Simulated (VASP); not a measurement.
**TiSn: relaxation of cell and atoms with PBE**

TiSn:

```
CELL_PARAMETERS angstrom
1.68508 -2.43240 0.00000
1.68508 2.43240 0.00000
0.00000 0.00000 4.70600
ATOMIC_POSITIONS crystal
Ti 0.50000 0.50000 0.50000
Sn 0.00000 0.00000 0.00000
```

The cell was built by a generator and needn't be a form met in nature.

```json
{
 "Program": "VASP 6.6.1",
 "Task": "relaxation of cell and atoms",
 "Functional": "PBE",
 "Potentials or basis": "VASP PAW PBE potentials, release 64 (Ti_sv, Sn_d)",
 "Cutoff": "520 eV",
 "k mesh": "7 × 7 × 5",
 "Occupations": "gaussian, width 0.15 eV",
 "Spin": "no spin polarisation",
 "Further INCAR settings": "PREC = Normal; ALGO = Fast; EDIFF = 0.0001; IBRION = 2; EDIFFG = -0.08; NSW = 24; ISIF = 3"
}
```

```yaml
Relaxed_volume: 19.74 Å³/atom
Relaxed_cell: a = 3.112 Å, b = 3.112 Å, c = 4.141 Å, α = 90.00°, β = 90.00°, γ = 100.12°
Space_group_after_relaxing_to_0.05_Å: Cmmm (No. 65)
Energy_gained_by_relaxing: 119.5 meV/atom
Ionic_steps: 22
Pressure_after_relaxing: 0.0 GPa
Band_gap_on_the_k_mesh: none (metal or under the smearing width)
```

Stress tensor (GPa, compression positive):
```
 0.32  0.00  0.00
 0.00 -0.10  0.00
 0.00  0.00 -0.24
```

The path:
```
step  energy change (eV)  largest force (eV/Å)  pressure (GPa)  volume (Å³)
   1              0.0000                0.0000            4.40        38.58
   2             -0.1080                0.0000           -1.10        41.54
   3             -0.1069                0.0000           -2.70        41.85
   4             -0.1078                0.0000           -3.27        41.73
   5             -0.1081                0.0000           -3.02        41.62
   6             -0.1288                0.0000           -1.39        40.29
   7             -0.1280                0.0000            1.35        40.21
   8             -0.1287                0.0000            0.52        40.27
   9             -0.1479                0.0000           -0.47        40.64
  10             -0.1541                0.0000           -1.91        41.04
  11             -0.1658                0.0000           -1.64        40.71
  12             -0.1978                0.0000           -0.38        39.67
  13             -0.1837                0.0000            4.79        37.38
  14             -0.2144                0.0000            3.02        38.59
  15             -0.2215                0.0000            2.04        38.72
  16             -0.2232                0.0000            1.59        38.82
  17             -0.2276                0.0000            1.21        39.09
  18             -0.2321                0.0000           -0.56        39.90
  19             -0.2321                0.0000           -1.55        39.98
  20             -0.2323                0.0000           -0.85        39.92
  21             -0.2353                0.0000           -0.80        39.82
  22             -0.2390                0.0000           -0.01        39.49
```

Final structure:
```xyz
2
Lattice="1.9980 -2.3861 0.0000 1.9980 2.3861 0.0000 0.0000 0.0000 4.1415" Properties=species:S:1:pos:R:3 pbc="T T T"
Ti    1.9980    0.0000    2.0707
Sn    0.0000    0.0000    0.0000
```

Levels at points of the mesh, in eV from the Fermi level:
```tsv
k point	band 11	band 12	band 13	band 14	band 15	band 16
(0.00, 0.00, 0.00)	-1.68	-1.50	-0.71	1.19	1.56	1.91
```

It took 3 min on 1 thread of Intel(R) Xeon(R) Platinum 8488C (Sapphire Rapids), with other jobs on the host, peak memory 0.16 GiB.
